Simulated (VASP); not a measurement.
Given:

```
CELL_PARAMETERS angstrom
      1.37194    -2.37626     0.00000
      1.37194     2.37626     0.00000
      0.00000     0.00000     6.34037
ATOMIC_POSITIONS crystal
  Zn 0.33333 0.66667 0.25000
  Zn 0.66667 0.33333 0.75000
```

Computed with vdW-DF2, VASP's PBE PAW potentials (set 64) (plane waves; VASP). Run with 520 eV cut-off, 15×15×6 Γ-centred mesh, first-order Methfessel-Paxton smearing of 0.10 eV, potentials Zn.

The ions and cell shape at fixed volume are relaxed. Predict the relaxed structure.

```
CELL_PARAMETERS angstrom
      1.33700    -2.31574     0.00000
      1.33700     2.31574     0.00000
      0.00000     0.00000     6.67610
ATOMIC_POSITIONS crystal
  Zn 0.33333 0.66667 0.25000
  Zn 0.66667 0.33333 0.75000
```
Space group P6_3/mmc (194), at a tolerance of 0.03 Å.

How much energy does the relaxation gain?

The energy (σ→0) changes by -3.4 meV/atom, in 4 ionic steps.

The solid is elemental Zn in the hcp structure. This cell is one point of a volume scan, at 1.06 of the reference volume, which is itself well above real zinc's. The c axis here is far longer than in real zinc (about 4.95 Å), so this shape belongs to vdW-DF2 and the stretched volume, not to the metal as found. Symmetry was kept, so distortions that lower it aren't found.
